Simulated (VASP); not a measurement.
CsSnI$_{3}$ (cubic perovskite) is relaxed at rising pressure, each step from the one before. Symmetry mostly holds the structure type, and other phases were not tried. The mesh follows the cell, and a change of mesh leaves a small step in the series.

Data:

```xyz
5
Lattice="6.3041 0.0000 0.0000 0.0000 6.3041 0.0000 0.0000 0.0000 6.3041" Properties=species:S:1:pos:R:3 pbc="T T T"
Cs     0.0000     0.0000     0.0000
Sn     3.1520     3.1520     3.1520
I      3.1520     0.0000     3.1520
I      0.0000     3.1520     3.1520
I      3.1520     3.1520     0.0000
```

Computed with PBE GGA, VASP's PBE PAW potentials (set 64) (plane waves; VASP 6.6.1). Settings: 500 eV cut-off, Γ-centred meshes as listed, Gaussian smearing of 0.050 eV at 0 GPa and first-order Methfessel–Paxton smearing of 0.1 eV from 5 GPa up, potentials Cs_sv Sn_d I.

```csv
P (GPa),V (Å³/atom),H − H(0) (eV/atom),space group,k-mesh
0,50.11,0.000,Pm-3m,4×4×4
5,40.25,1.356,Pm-3m,5×5×5
10,36.27,2.565,Pm-3m,6×6×6
20,31.48,4.665,Pm-3m,6×6×6
30,28.69,6.537,Pm-3m,6×6×6
45,26.02,9.090,Pm-3m,6×6×6
```

Pressures at which the relaxation failed are left out.

The compound is CsSnI3 in the cubic perovskite structure, the ideal cubic form; the compound distorts at low or room temperature.
